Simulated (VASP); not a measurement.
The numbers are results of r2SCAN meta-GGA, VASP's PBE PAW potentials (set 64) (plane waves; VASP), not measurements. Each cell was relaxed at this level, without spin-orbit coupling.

Question: Which of these comes out without a gap?
A. Mg3Sb2, P-3m1 (164)
B. ZnF2, P4_2/mnm (136)
C. CsI, Pm-3m (221)
D. MgB2, P6/mmm (191)

Answer: D, MgB2, P6/mmm (191). The others have gaps of 0.56 eV (Mg3Sb2, P-3m1 (164)), 4.49 eV (CsI, Pm-3m (221)), 4.21 eV (ZnF2, P4_2/mnm (136)).
